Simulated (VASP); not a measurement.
# Ge in VASP: single point with BLYP

Aim: the single point of Ge with BLYP.

All numbers are computed with VASP 6.6.1; they aren't measurements. Logs are shortened: lines on timing, memory, paths and dates and some standing lists are left out, and cuts for length are marked.

**1. The cell of the first run**

The cell holds a single atom in a box, 1 atom: a = 14.000 Å, b = 14.400 Å, c = 14.800 Å, α = 90.00°, β = 90.00°, γ = 90.00°.

**2. Single point, BLYP, collinear spin**

INCAR

```
SYSTEM = Ge
  PREC = Accurate
  ENCUT = 410
  EDIFF = 1E-6
  ISMEAR = -1
  SIGMA = 0.01
  LREAL = .False.
  LASPH = .True.
  NELM = 200
  ALGO = Normal
  ISIF = 2
  LWAVE = .False.
  LCHARG = .False.
  ISPIN = 2
  MAGMOM = 2
  LORBIT = 11
  GGA = B5
  ALDAX = 1.0
  AGGAX = 1.0
  AGGAC = 1.0
  ALDAC = 0.0
  NBANDS = 17
  ISYM = 0
  GGA_COMPAT = .False.
```

KPOINTS

```
regular mesh
0
Gamma
  1 1 1
  0 0 0
```

POSCAR

```
Ge
1.0
   14.0000000000      0.0000000000      0.0000000000
    0.0000000000     14.4000000000      0.0000000000
    0.0000000000      0.0000000000     14.8000000000
Ge
1
Direct
    0.5000000000      0.5000000000      0.5000000000
```

Potentials or basis: VASP PAW PBE potentials, release 64 (Ge_d).

Launch:

```console
> cat potpaw_PBE.64/Ge_d/POTCAR > POTCAR
> mpirun -np 1 vasp_gam > vasp.out
```

OUTCAR:

```text
SYSTEM = Ge
   PREC = Accurate
   ENCUT = 410
   EDIFF = 1E-6
   ISMEAR = -1
   LREAL = .False.
   LASPH = .True.
   NELM = 200
   ISIF = 2
   ISPIN = 2
   LORBIT = 11
   GGA = B5
   ISYM = 0

 ion  position               nearest neighbor table
   1  0.500  0.500  0.500-

IMPORTANT INFORMATION: All symmetrisations will be switched off!
NOSYMM: (Re-)initialisation of all symmetry stuff for point group C_1.

----------------------------------------------------------------------------------------

                                     Primitive cell

  volume of cell :    2983.6800

  direct lattice vectors                    reciprocal lattice vectors
    14.000000000  0.000000000  0.000000000     0.071428571  0.000000000  0.000000000
     0.000000000 14.400000000  0.000000000     0.000000000  0.069444444  0.000000000
     0.000000000  0.000000000 14.800000000     0.000000000  0.000000000  0.067567568

  length of vectors
    14.000000000 14.400000000 14.800000000     0.071428571  0.069444444  0.067567568

  position of ions in fractional coordinates (direct lattice)
     0.500000000  0.500000000  0.500000000

  ion indices of the primitive-cell ions
   primitive index   ion index
                 1           1

----------------------------------------------------------------------------------------

 KPOINTS: regular mesh

Automatic generation of k-mesh.
 Grid dimensions read from file:
 generate k-points for:    1    1    1

 Generating k-lattice:

  Cartesian coordinates                     Fractional coordinates (reciprocal lattice)
     0.071428571  0.000000000  0.000000000     1.000000000  0.000000000  0.000000000
     0.000000000  0.069444444  0.000000000     0.000000000  1.000000000  0.000000000
     0.000000000  0.000000000  0.067567568     0.000000000  0.000000000  1.000000000

  Length of vectors
     0.071428571  0.069444444  0.067567568

  Shift w.r.t. Gamma in fractional coordinates (k-lattice)
     0.000000000  0.000000000  0.000000000

 Subroutine IBZKPT returns following result:
 ===========================================

 Found      1 irreducible k-points:

 Following reciprocal coordinates:
            Coordinates               Weight
  0.000000  0.000000  0.000000      1.000000
   k-points           NKPTS =      1   k-points in BZ     NKDIM =      1   number of bands    NBANDS=     17
   number of dos      NEDOS =    301   number of ions     NIONS =      1
   total plane-waves  NPLWV = 903168
   dimension x,y,z NGX =    96 NGY =   96 NGZ =   98
   dimension x,y,z NGXF=   192 NGYF=  192 NGZF=  196
   ions per type =               1
   NGX,Y,Z   is equivalent  to a cutoff of  11.40, 11.08, 11.01 a.u.
   NGXF,Y,Z  is equivalent  to a cutoff of  22.80, 22.17, 22.02 a.u.
 SYSTEM =  Ge
   PREC   = accura    normal or accurate (medium, high low for compatibility)
   ISTART =      0    job   : 0-new  1-cont  2-samecut
   ICHARG =      2    charge: 1-file 2-atom 10-const
   ISPIN  =      2    spin polarized calculation?
   LNONCOLLINEAR =      F non collinear calculations
   LSORBIT =      F    spin-orbit coupling
   LASPH  =      T    aspherical Exc in radial PAW
   ENCUT  =  410.0 eV  30.13 Ry    5.49 a.u.  23.11 23.77 24.43*2*pi/ulx,y,z
   NELM   =    200;   NELMIN=  2; NELMDL= -5     # of ELM steps
   EDIFF  = 0.1E-05   stopping-criterion for ELM
   LREAL  =      F    real-space projection
   EDIFFG = 0.1E-04   stopping-criterion for IOM
   NSW    =      0    number of steps for IOM
   IBRION =     -1    ionic relax: 0-MD 1-quasi-New 2-CG
   NFREE  =      0    steps in history (QN), initial steepest desc. (CG)
   ISIF   =      2    stress and relaxation
   ISYM   =      0    0-nonsym 1-usesym 2-fastsym
   POTIM  = 0.5000    time-step for ionic-motion
   TEBEG  =    0.0;   TEEND  =   0.0 temperature during run
   PSTRESS=    0.0 pullay stress
   NELECT =      14.0000    total number of electrons
   NUPDOWN=      -1.0000    fix difference up-down
   EMIN   =  10.00;   EMAX   =-10.00  energy-range for DOS
   EFERMI =   0.00;   METHOD = LEGACY
   ISMEAR =    -1;   SIGMA  =   0.01  broadening in eV -4-tet -1-fermi 0-gaus
   EFERMI_NEDOS =   21; number of points for ismear=-14 and -15
   IALGO  =     38    algorithm
   IMIX   =      4    mixing-type and parameters
     AMIX     =   0.40;   BMIX     =  1.00
     AMIX_MAG =   1.60;   BMIX_MAG =  1.00
  volume/ion in A,a.u.               =    2983.68     20134.87
  Fermi-wavevector in a.u.,A,eV,Ry     =   0.274073  0.517923  1.022018  0.075116
  Thomas-Fermi vector in A             =   1.116316
   LORBIT       =     11    0 simple, 1 ext, 2 COOP (PROOUT), +10 PAW based schemes
   GGA     = B5    functional components
   LHFCALC =     F    Hartree Fock is set to
   AEXX    =    0.0000 exact exchange contribution
   IVDW    =     0    specifies the selected vdW correction
   LEPSILON=     F    determine dielectric tensor
   LRPA    =     F    only Hartree local field effects (RPA)
 spin polarized calculation
  energy-cutoff  :      410.00
  volume of cell :     2983.68
 maximum number of plane-waves:     28135
 NGX is ok and might be reduce to    96
   NGX = 47   NGY = 47   NGZ = 49

 number of electron      14.0000015 magnetization       2.0000000

 Free energy of the ion-electron system (eV)
  ---------------------------------------------------
  ext. energy  EPLUGINS =         0.00000000
  ---------------------------------------------------
  free energy    TOTEN  =        -0.60116861 eV

  energy without entropy =       -0.58207366  energy(sigma->0) =       -0.59162114

 E-fermi :  -4.0710     XC(G=0):  -0.3131

 val. band max:       -4.0778142318   @ k =   0.0000   0.0000   0.0000
 cond. band min:      -2.9480288169   @ k =   0.0000   0.0000   0.0000
 fundamental gap:      1.1297854149
 Fermi energy:        -4.0710407160

 spin component 1

 k-point     1 :       0.0000    0.0000    0.0000
  band No.  band energies     occupation
      1     -28.8529      1.00000
      2     -28.8528      1.00000
      3     -28.8517      1.00000
      4     -28.8512      1.00000
      5     -28.8509      1.00000
      6     -11.9311      1.00000
      7      -4.0781      0.66951
      8      -4.0780      0.66734
      9      -4.0778      0.66315
     10      -0.3981      0.00000
     11       0.3520      0.00000
     12       0.5076      0.00000
     13       0.5437      0.00000
     14       0.5576      0.00000
     15       0.5805      0.00000
     16       0.6020      0.00000
     17       1.0423      0.00000
 Fermi energy:        -4.0710407160

 spin component 2

 k-point     1 :       0.0000    0.0000    0.0000
  band No.  band energies     occupation
      1     -28.7110      1.00000
      2     -28.7109      1.00000
      3     -28.7094      1.00000
      4     -28.7087      1.00000
      5     -28.7084      1.00000
      6     -10.7676      1.00000
      7      -2.9480      0.00000
      8      -2.9456      0.00000
      9      -2.9424      0.00000
     10      -0.0569      0.00000
     11       0.6145      0.00000
     12       0.6701      0.00000
     13       0.7218      0.00000
     14       0.7263      0.00000
     15       0.7632      0.00000
     16       0.8058      0.00000
     17       1.3545      0.00000

------------------------ aborting loop because EDIFF is reached ----------------------------------------

  FORCE on cell =-STRESS in cart. coord.  units (eV):
  Direction    XX          YY          ZZ          XY          YZ          ZX
  --------------------------------------------------------------------------------------
  -------------------------------------------------------------------------------------
  Total       -0.0058600     -0.0506558     -0.0872491     -0.0261461     -0.0007012      0.0091179
  in kB       -0.0031467     -0.0272011     -0.0468510     -0.0140399     -0.0003766      0.0048961
  external PRESSURE =      -0.0257330 kB  Pullay stress =       0.0000000 kB

 VOLUME and BASIS-vectors are now :
 -----------------------------------------------------------------------------
  energy-cutoff  :      410.00
  volume of cell :     2983.68
      direct lattice vectors                 reciprocal lattice vectors
    14.000000000  0.000000000  0.000000000     0.071428571  0.000000000  0.000000000
     0.000000000 14.400000000  0.000000000     0.000000000  0.069444444  0.000000000
     0.000000000  0.000000000 14.800000000     0.000000000  0.000000000  0.067567568

 POSITION                                       TOTAL-FORCE (eV/Angst)
 -----------------------------------------------------------------------------------
      7.00000      7.20000      7.40000        -0.000207      0.000038     -0.000038
 -----------------------------------------------------------------------------------
    total drift:                               -0.000207      0.000038     -0.000038

  FREE ENERGIE OF THE ION-ELECTRON SYSTEM (eV)
  ---------------------------------------------------
  free  energy   TOTEN  =        -0.6011686133 eV

  energy  without entropy=       -0.5820736592  energy(sigma->0) =       -0.59162114

 total charge

# of ion       s       p       d       tot
------------------------------------------
    1        1.298   0.755   9.956  12.009

 magnetization (x)

# of ion       s       p       d       tot
------------------------------------------
    1        0.007   0.755   0.000   0.762
```

Run time: 9.7 min. Hardware: 1 thread of Intel Xeon 8481C, shared host; peak memory 2 GiB.

What came out:

```yaml
Free_energy: -0.6012 eV
Pressure: 0.0 GPa
Band_gap_on_the_k_mesh: zero (filled and empty bands touch)
Net_moment: 2.00 μB per cell
Site_moments: Ge +0.76 μB
Valence_electrons_inside_the_program's_atomic_spheres: Ge 12.01
```

Levels at points of the mesh, in eV from the Fermi level:
Spin up:
```csv
k point,band 6,band 7,band 8,band 9,band 10,band 11,band 12,band 13
"(0.00, 0.00, 0.00)",-7.86,-0.01,-0.01,-0.01,3.67,4.42,4.58,4.61
```
Spin down:
```tsv
k point	band 4	band 5	band 6	band 7	band 8	band 9
(0.00, 0.00, 0.00)	-24.64	-24.64	-6.70	1.12	1.13	1.13
```

Caveat: the PAW data sets were made with another functional, which shifts forces and pressure a little.

The gap in the log of VASP goes by the Fermi energy; the results here count the filled bands.